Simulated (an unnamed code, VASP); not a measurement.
# Cross-check of InP between VASP and the unnamed code

Aim: how closely do two programs agree when they are given the same cell, functional and k mesh? The cell is generated by rule, not measured, and may not be a known phase. Of the first pair: The structure shown is the start of the unnamed-code relaxation below; VASP solves that cell, so the two are compared at the walk's first step.

Program: the unnamed code. Level of theory: plane waves, with VASP 6.6.1 beside it; r2SCAN. Results are calculated unless marked as measured.

## (1) The starting structure

It takes space group R3m (No. 160, trigonal). The conventional cell has a = 4.140 Å, b = 4.140 Å, c = 10.451 Å, α = 90.00°, β = 90.00°, γ = 120.00°. In has 4 P at 2.54 to 2.61 Å nearest. Nearest to P lie 4 In at 2.54 to 2.61 Å. Farther neighbours are not listed.

## (2) the unnamed code: relaxation, r2SCAN

The unnamed code runs on its default PAW (the set named soft_2) files.

The two programs are compared at the cell with which this relaxation starts, whose forces are those of its first step.

The input, input.yaml:

```yaml
crystal:
  lattice:
    - [4.14, 0.0, 0.0]
    - [-2.07, 3.5853451717, 0.0]
    - [0.0, 0.0, 10.4505175077]
  atoms:
    - { symbol: In, position: [0.0, 0.0, 0.0] }
    - { symbol: P, position: [0.0, 0.0, 0.25] }
    - { symbol: In, position: [0.3333333333, 0.6666666667, 0.3333333333] }
    - { symbol: P, position: [0.3333333333, 0.6666666667, 0.5833333333] }
    - { symbol: In, position: [0.6666666667, 0.3333333333, 0.6666666667] }
    - { symbol: P, position: [0.6666666667, 0.3333333333, 0.9166666667] }
kpoints:
  mp_grid: { grid: [6, 6, 4] }
scf:
  occupations: { method: fixed }
  max_iter: 120
hamiltonian:
  xc: r2scan
output: {}
relax:
  f_tol: 0.01
  max_steps: 40
  cell: { fix: [a, b, angles] }
```

The run is started by

```bash
> dft run input.yaml --threads 4 --pin off --max-ram 8192MiB --backend cpu --events-out ev --progress --plain --runs-dir out
```

Numbers of over 12 decimals in the logs are rounded to 6 here.

Output:

```text
Engine: dft, aarch64-unknown-linux-gnu
Pseudopotentials: kind: paw
Pseudopotential: In, paw, valence charge 13, recommended cutoff 500 eV (meta_gga), In.paw
Pseudopotential: P, paw, valence charge 5, recommended cutoff 500 eV (meta_gga), P.paw
Functional definition: r2SCAN
  parameter k0 = 0.174
  parameter k1 = 0.065
  parameter a1 = 4.9479
  exchange = r2scan_x(k0 = k0, k1 = k1, a1 = a1)
  correlation = r2scan_c
Crystal: 6 atoms, lattice volume = 155.120 Å³
Basis set: ecut = 500 eV, 3921 PW (Γ), exchange–correlation on 128×128×320 points (64 copies of the dense FFT grid, shifted against one another)
Bands: 33, of which v1, the nominal top of the filled ones, is band 27 counted from 1 (26 counted from 0)
Symmetry: 18 space group operations
Space group: R3m (ITA 160), of the structure as read, at distance tolerance 5.4e-5 Å
k-points: 24 of 144 (time reversal used)
Non-local potential: In, projectors of the file, l = 0: 2, l = 1: 2, l = 2: 2, l = 3: 2
Non-local potential: P, projectors of the file, l = 0: 2, l = 1: 2, l = 2: 2
PAW form: soft (Blöchl's): semilocal exchange-correlation on the pseudo side does not see the compensation charge
PAW frozen core: In, regenerated for the run's functional (the file was generated under x = pbe(κ = 0.804, μ = 0.219515), c = pbe(β = 0.066725))
PAW frozen core: P, regenerated for the run's functional (the file was generated under x = pbe(κ = 0.804, μ = 0.219515), c = pbe(β = 0.066725))
PAW one-centre angular grid: In, 590 points (default); XC on 289 of its mesh's 2783 points in the sphere
PAW one-centre angular grid: P, 302 points (default); XC on 160 Gauss nodes
Initial density: superposition of atomic densities (neutral atoms: chi_scale 0, normalization atom), corrected by the library's trained network
Initial wavefunctions: pseudopotential atomic-orbital guess
Functional: x = r2scan, c = r2scan; τ floored in thin density (d = 2e-4 eV/Å³)
SCF iter   1: F=—  HF=-19115.140439 eV  |F-HF|=—  |Δ(HF+E_count)|=         —  Δρ=6.56e-3  dr2=5.11e-2  dr2_τ=3.10e-2  ethr=1.77e-3  ⟨swp⟩=5.3  Hψ=3277  notcnv=0  defer=77
preconditioner: auto → Resta (q_TF=auto, 2.288 Å⁻¹)  ε∞=3.5  [insulator: Δε(μ)=0.901 eV  Ē_g=13.963 eV  n_scr=36 (ndim 8)  ℏωp=21.9 eV  f_vac=0.024  ε∞_Penn≈3.5]
SCF iter   2: F=—  HF=-19115.162001 eV  |F-HF|=—  |Δ(HF+E_count)|=   2.16e-2  Δρ=2.54e-3  dr2=6.46e-3  dr2_τ=2.74e-4  ethr=9.46e-5  ⟨swp⟩=3.3  Hψ=1755  notcnv=0  defer=91
SCF iter   3: F=—  HF=-19115.162409 eV  |F-HF|=—  |Δ(HF+E_count)|=   4.09e-4  Δρ=8.49e-4  dr2=9.58e-4  dr2_τ=2.51e-5  ethr=1.20e-5  ⟨swp⟩=3.2  Hψ=1402  notcnv=0  defer=65
automatic band count: iteration 3 solves 32 bands in place of 33: the levels show a gap, and the empty bands left out lie too high to hold charge; the band table lists the bands solved (type scf.n_extra_bands for more)
SCF iter   4: F=—  HF=-19115.162627 eV  |F-HF|=—  |Δ(HF+E_count)|=   2.18e-4  Δρ=9.01e-5  dr2=1.99e-5  dr2_τ=3.96e-7  ethr=1.77e-6  ⟨swp⟩=2.8  Hψ=1200  notcnv=0  defer=65
SCF iter   5: F=—  HF=-19115.162696 eV  |F-HF|=—  |Δ(HF+E_count)|=   6.92e-5  Δρ=2.32e-5  dr2=7.72e-7  dr2_τ=5.39e-8  ethr=3.69e-8  ⟨swp⟩=2.1  Hψ=1375  notcnv=0  defer=61
SCF iter   6: F=-19115.162696 eV  HF=-19115.162696 eV  |F-HF|=2.70e-8  |Δ(HF+E_count)|=   4.02e-8  Δρ=6.34e-6  dr2=6.81e-8  dr2_τ=4.63e-9  ethr=1.85e-10  ⟨swp⟩=5.6  Hψ=3055  notcnv=0
SCF 1 converged in 6 iterations: F = -19115.162696 eV  dr2 = 6.81e-8
  greatest PAW one-centre occupation: 0.981 electrons in one spin orbital (limit 2), on the In atom at site 4 (counted from 0), in its partial waves of l = 2
relax step   1: F+E_penalty+E_count = -19115.16269648 eV  Δ(F+E_penalty+E_count) = +0.000e0 eV  max|allowed force component| = 2.336e-1 eV/Å  Δτ_max = 0.0000 Å  P = -0.137 GPa  Ω = 155.120 Å³  fix = [a, b, alpha, beta, gamma]  reactions: a +1.198, b +1.198 GPa  (6 SCF iters, dr2 threshold 1.00e-7 eV, accepted)
[...]
relax step   2: F+E_penalty+E_count = -19115.18811790 eV  Δ(F+E_penalty+E_count) = -2.542e-2 eV  max|allowed force component| = 4.166e-2 eV/Å  Δτ_max = 0.0065 Å  P = +1.435 GPa  Ω = 151.508 Å³  energy of the carried Pulay correction = +3.364e-4 eV  fix = [a, b, alpha, beta, gamma]  reactions: a +1.581, b +1.581 GPa  (6 SCF iters, dr2 threshold 6.00e-7 eV, accepted)
[...]
relax step   3: F+E_penalty+E_count = -19115.19167602 eV  Δ(F+E_penalty+E_count) = -3.558e-3 eV  max|allowed force component| = 6.361e-3 eV/Å  Δτ_max = 0.0016 Å  P = +0.849 GPa  Ω = 152.722 Å³  energy of the carried Pulay correction = +2.225e-4 eV  fix = [a, b, alpha, beta, gamma]  reactions: a +1.333, b +1.333 GPa  (5 SCF iters, dr2 threshold 6.00e-7 eV, accepted)
[...]
relax step   4: F+E_penalty+E_count = -19115.19172735 eV  Δ(F+E_penalty+E_count) = -5.134e-5 eV  max|allowed force component| = 4.628e-4 eV/Å  Δτ_max = 0.0000 Å  P = +0.900 GPa  Ω = 152.614 Å³  energy of the carried Pulay correction = +2.326e-4 eV  fix = [a, b, alpha, beta, gamma]  reactions: a +1.351, b +1.351 GPa  (4 SCF iters, dr2 threshold 3.55e-8 eV, accepted)
[...]
relax step   5: F+E_penalty+E_count = -19115.19151603 eV  Δ(F+E_penalty+E_count) = +2.113e-4 eV  max|allowed force component| = 4.639e-4 eV/Å  Δτ_max = 0.0000 Å  P = +0.898 GPa  Ω = 152.614 Å³  fix = [a, b, alpha, beta, gamma]  reactions: a +1.351, b +1.351 GPa  stress off target by 6.02e-3 GPa on what of the cell is left free  SCF on the basis re-selected at this cell (its energy is not comparable with the rows above)  (4 SCF iters)
basis re-selected at this cell: Δ(F+E_penalty+E_count) = +2.113e-4 eV, ΔP = -0.001 GPa vs the last step (what re-selecting the basis moved, of the pressure what is left beyond the Pulay correction that the steps carried, after the strain that the cell walked since its last selection, with what the two solves' SCF thresholds leave and, on support functions, any second-order correction that the steps lacked; it is no measure of the basis error at this ecutwfc). The dense FFT grid was sized anew with the basis: this SCF ran on 32×32×75 points, the steps before it on 32×32×80, so part of this shift can come from that change (see relax.cell in the input reference). [rest of the remark cut]
SCF converged after 4 iterations
Free energy (F): -19115.191516 eV
Harris-Foulkes:  -19115.191516 eV  (|F-HF|=2.18e-11)
Internal energy: -19115.191516 eV  (E = F + TS)
E sigma→0 (E₀):  -19115.191516 eV
Fermi energy:    6.716933 eV
--- Per-component energies (eV) ---
  E_band       = -190.893726
  E_kinetic    = 939.303554
  E_local      = -4218.387706  (includes V_loc(G=0)·N_el)
  E_nonlocal   = 1204.689260
  E_hartree    = 1666.840339
  E_xc         = -776.859793
  E_vxc        = -513.507956  (∫ρ·V_xc dr)
  E_paw        = -14284.208781  (= ΣΔE_a)
  E_vpaw       = -967.324117  (= ΣTr[D̂ρ^β])
  E_aug_tail   = 0.000025  (compensation charges beyond the density's cutoff)
  E_vtau       = 30.652703  (kinetic-family band-sum trace: ∫τ·v_τ [+ j·A + Jᵃ·Aᵃ] dr)
  E_ewald      = -3649.192525
  E_core_change = 2.624111  (= ΣΔE_core)
  E_smearing   = -0.000000  (= −TS)
  E_closure    = 0.000000  (closes the sum)
  Σ components = -19115.191516   (vs F -19115.191516, Δ=0.00e0)
--- Forces (eV/Å), atoms counted from 1 ---
  atom   1  In     0.00000000    -0.00000000     0.00046482
  atom   2  P      0.00000000     0.00000000    -0.00046308
  atom   3  In     0.00000000    -0.00000000     0.00046482
  atom   4  P      0.00000000     0.00000000    -0.00046308
  atom   5  In     0.00000000    -0.00000000     0.00046482
  atom   6  P      0.00000000     0.00000000    -0.00046308
  max |Σ_I F_I| component: 5.23e-6 eV/Å
--- Stress (GPa, compression-positive) ---
        1.350534       0.000000      -0.000000
       -0.000000       1.350534       0.000000
       -0.000000       0.000000      -0.006024
  P = ⅓ Tr σ = 0.8983 GPa (8.983 kbar)
--- Relaxed structure (4 steps of the walk, 4 accepted, 1 SCFs on fresh bases) ---
  F+E_penalty+E_count = -19115.19151603 eV   max|allowed force component| = 4.639e-4 eV/Å   (the final SCF, on the basis selected at the relaxed cell)
  cell:  # Å, volume = 152.6142 Å³
    - [4.140000, 0, 0]
    - [-2.070000, 3.585345, 0]
    - [0, 0, 10.281672]
  atoms:
    - { symbol: In, position: [2.167504077078879e-19, 0, 0.000773414] }
    - { symbol: P, position: [-2.1675040770788794e-19, 0, 0.249227] }
    - { symbol: In, position: [0.333333, 0.666667, 0.334107] }
    - { symbol: P, position: [0.333333, 0.666667, 0.582560] }
    - { symbol: In, position: [0.666667, 0.333333, 0.667440] }
    - { symbol: P, position: [0.666667, 0.333333, 0.915893] }
```

Wall time 25 s (4 threads of Arm Neoverse V1, shared host); peak memory 0.74 GiB.

## (3) VASP: single point, r2SCAN, start cell, pair 1

The same cell, functional and mesh now go to VASP, with its own data sets.

Lines of VASP's logs that name or quote its potential files are left out.

The input, INCAR:

```
SYSTEM = InP
PREC = Accurate
ENCUT = 440
EDIFF = 1E-06
NELM = 120
ISMEAR = 0
SIGMA = 0.01
LREAL = .FALSE.
ALGO = Normal
METAGGA = R2SCAN
LASPH = .TRUE.
NBANDS = 33
LORBIT = 11
LWAVE = .FALSE.
LCHARG = .FALSE.
ISIF = 2
GGA_COMPAT = .FALSE.
EFERMI = MIDGAP
LMIXTAU = .TRUE.
KPAR = 2
```

The input, POSCAR:

```
InP
1.0
    4.1400000000      0.0000000000      0.0000000000
   -2.0700000000      3.5853450000      0.0000000000
    0.0000000000      0.0000000000     10.4505180000
In P
3 3
Direct
    0.0000000000      0.0000000000      0.0000000000
    0.3333333333      0.6666666667      0.3333333333
    0.6666666667      0.3333333333      0.6666666667
    0.0000000000      0.0000000000      0.2499999522
    0.3333333333      0.6666666667      0.5833332855
    0.6666666667      0.3333333333      0.9166666188
```

The input, KPOINTS:

```
Automatic mesh
0
Gamma
6 6 4
0 0 0
```

Potentials, in the order of the species: In_d and P (PBE family, release 64).

The run is started by

```bash
> mpirun -np 2 vasp_std
```

Output:

```text
[banner, memory and clock lines left out]
running    2 mpi-ranks, on    1 nodes
 distrk:  each k-point on    1 cores,    2 groups
 distr:  one band on    1 cores,    1 groups

 POSCAR found type information on POSCAR InP
 POSCAR found :  2 types and       6 ions
|                                                                             |
|               ----> ADVICE to this user running VASP <----                  |
|                                                                             |
|     You enforced a specific xc type in the INCAR file but a different       |
|     [... a line on the potential file left out ...]
|     I HOPE YOU KNOW WHAT YOU ARE DOING!                                     |
|                                                                             |

 LDA part: xc-table for (None), standard interpolation
 POSCAR, INCAR and KPOINTS ok, starting setup
 FFT: planning ... GRIDC
 FFT: planning ... GRID_SOFT
 FFT: planning ... GRID
 WAVECAR not read
 entering main loop
       N       E                     dE             d eps       ncg     rms          rms(c)
DAV:   1     0.403004834991E+03    0.40300E+03   -0.23039E+04  1584   0.168E+03
DAV:   2    -0.520920276482E+02   -0.45510E+03   -0.44737E+03  1624   0.432E+02
DAV:   3    -0.105047015665E+03   -0.52955E+02   -0.51727E+02  1970   0.173E+02
DAV:   4    -0.107526408054E+03   -0.24794E+01   -0.24723E+01  1968   0.390E+01
DAV:   5    -0.107664410876E+03   -0.13800E+00   -0.13797E+00  2728   0.764E+00    0.127E+01
DAV:   6    -0.101684046515E+03    0.59804E+01   -0.58039E+00  2099   0.409E+01    0.681E+00
DAV:   7    -0.960195430730E+02    0.56645E+01   -0.15092E+00  1605   0.999E+00    0.296E+00
DAV:   8    -0.977905401754E+02   -0.17710E+01   -0.14708E+00  1592   0.100E+01    0.185E+00
DAV:   9    -0.968079324771E+02    0.98261E+00   -0.33973E-01  1612   0.519E+00    0.658E-01
DAV:  10    -0.966225243201E+02    0.18541E+00   -0.18476E-01  1828   0.341E+00    0.503E-01
DAV:  11    -0.967939861575E+02   -0.17146E+00   -0.67707E-02  1651   0.220E+00    0.323E-01
DAV:  12    -0.968218115322E+02   -0.27825E-01   -0.27215E-02  1823   0.110E+00    0.455E-01
DAV:  13    -0.968226729422E+02   -0.86141E-03   -0.78323E-03  1808   0.657E-01    0.406E-01
DAV:  14    -0.968213252144E+02    0.13477E-02   -0.55410E-03  2072   0.557E-01    0.889E-02
DAV:  15    -0.968356362102E+02   -0.14311E-01   -0.69732E-03  1602   0.681E-01    0.688E-02
DAV:  16    -0.968380344485E+02   -0.23982E-02   -0.11877E-03  1813   0.247E-01    0.528E-02
DAV:  17    -0.968381999010E+02   -0.16545E-03   -0.14602E-04  1942   0.900E-02    0.509E-02
DAV:  18    -0.968382851196E+02   -0.85219E-04   -0.89198E-05  1658   0.788E-02    0.556E-02
DAV:  19    -0.968383225799E+02   -0.37460E-04   -0.17017E-04  2019   0.111E-01    0.629E-02
DAV:  20    -0.968383201336E+02    0.24463E-05   -0.46327E-05  2221   0.373E-02    0.512E-02
DAV:  21    -0.968383197013E+02    0.43229E-06   -0.10483E-06  1176   0.809E-03
   1 F= -.96838320E+02 E0= -.96838320E+02  d E =0.000000E+00
```

[end of part 1 of 2]

[Lines on the potential files, build, host, timing and source positions are cut from VASP's logs without a mark.]

[Logs are printed without paths, hosts, clocks, repeated set-up lines and the standing remarks that a program may print on its own settings, such as how far it seeks lower states.]

[Hosts, paths, dates, database ids (printed as entryN), source tags and the programs' standing remarks are cut or masked in the printed files.]

[VASP runs that did not converge can be left out without a line of their own.]
